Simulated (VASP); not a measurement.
Output of a VASP run:

OSZICAR:
```
       N       E                     dE             d eps       ncg     rms          rms(c)
DAV:   1     0.397891407401E+03    0.39789E+03   -0.20683E+04  1592   0.255E+03
DAV:   2     0.297240996246E+02   -0.36817E+03   -0.36215E+03  1696   0.568E+02
DAV:   3    -0.243034955991E+02   -0.54028E+02   -0.53417E+02  1936   0.193E+02
DAV:   4    -0.262891480587E+02   -0.19857E+01   -0.19839E+01  1736   0.416E+01
DAV:   5    -0.263491806803E+02   -0.60033E-01   -0.60026E-01  2104   0.723E+00    0.117E+01
DAV:   6    -0.226933560745E+02    0.36558E+01   -0.24874E+01  2680   0.522E+01    0.476E+00
DAV:   7    -0.226845749304E+02    0.87811E-02   -0.22800E+00  1792   0.990E+00    0.256E+00
DAV:   8    -0.226899039480E+02   -0.53290E-02   -0.60169E-01  2416   0.575E+00    0.107E+00
DAV:   9    -0.226665169116E+02    0.23387E-01   -0.18678E-01  2424   0.416E+00    0.268E-01
DAV:  10    -0.226687461085E+02   -0.22292E-02   -0.20779E-02  2280   0.127E+00    0.205E-01
DAV:  11    -0.226678262069E+02    0.91990E-03   -0.66124E-03  2464   0.774E-01    0.292E-02
DAV:  12    -0.226679145857E+02   -0.88379E-04   -0.74222E-04  1696   0.170E-01    0.495E-02
DAV:  13    -0.226678889384E+02    0.25647E-04   -0.15239E-04  2464   0.143E-01    0.732E-03
DAV:  14    -0.226678900379E+02   -0.10995E-05   -0.13386E-05  1784   0.300E-02    0.421E-03
DAV:  15    -0.226678901910E+02   -0.15307E-06   -0.94236E-07  1384   0.104E-02
   1 F= -.22667890E+02 E0= -.22667890E+02  d E =-.570232E-15
```

File OUTCAR:
```
------------------------ aborting loop because EDIFF is reached ----------------------------------------
  FORCE on cell =-STRESS in cart. coord.  units (eV):
  Direction    XX          YY          ZZ          XY          YZ          ZX
  --------------------------------------------------------------------------------------
  Total        0.9964227      1.6159106      1.9686234      0.0000000      0.0000000     -0.0899034
  in kB       22.6953056     36.8052485     44.8389132      0.0000000      0.0000000     -2.0477110
  external PRESSURE =      34.7798224 kB  Pullay stress =       0.0000000 kB
  volume of cell :       70.34
      direct lattice vectors                 reciprocal lattice vectors
     3.894914000  0.000000000  0.000000000     0.256745078  0.000000000  0.000000000
     0.000000000  3.818892000  0.000000000     0.000000000  0.261856057  0.000000000
     0.000000000  0.000000000  4.729148000     0.000000000  0.000000000  0.211454579
 POSITION                                       TOTAL-FORCE (eV/Angst)
 -----------------------------------------------------------------------------------
      1.94746      0.00000      3.60361         0.068191      0.000000     -0.540311
      0.00000      1.90945      1.12554         0.024857      0.000000      0.532516
      1.94746      1.90945      0.00000         0.120684      0.000000      0.143416
      0.02962      0.00000      0.00000        -0.213733      0.000000     -0.135621
 -----------------------------------------------------------------------------------
    total drift:                               -0.000067      0.000000     -0.000034
  FREE ENERGIE OF THE ION-ELECTRON SYSTEM (eV)
  ---------------------------------------------------
  free  energy   TOTEN  =       -22.6678901910 eV

  energy  without entropy=      -22.6678901910  energy(sigma->0) =      -22.66789019
```
(Selected blocks of OUTCAR.)

**POSCAR**
```
SnO
1
    3.8949140000     0.0000000000     0.0000000000
    0.0000000000     3.8188920000     0.0000000000
    0.0000000000     0.0000000000     4.7291480000
Sn O
2 2
Direct
  0.5000000000   0.0000000000   0.7620000000
  0.0000000000   0.5000000000   0.2380000000
  0.5000000000   0.5000000000   0.0000000000
  0.0076060000   0.0000000000   0.0000000000
```

Reconstruct the remaining input files.

Several could match; the one computed here: the input of the run itself, PBE GGA, plane waves, VASP's PBE PAW potentials (set 64).

### KPOINTS
```
Regular mesh
0
G
5 5 4
```

### INCAR
```
SYSTEM = SnO
PREC = Accurate; ENCUT = 520; LREAL = .False.
LASPH = .True.
EDIFF = 1E-6; NELM = 100; ALGO = Normal
LMAXMIX = 4
ISMEAR = 0; SIGMA = 0.05
GGA = PE
ISIF = 2
LWAVE = .False.; LCHARG = .False.
```

POTCAR, in this order: Sn_d O (PBE.64 set). Program: vasp_std.

The compound is SnO in the litharge structure. The cell was not relaxed at this level.
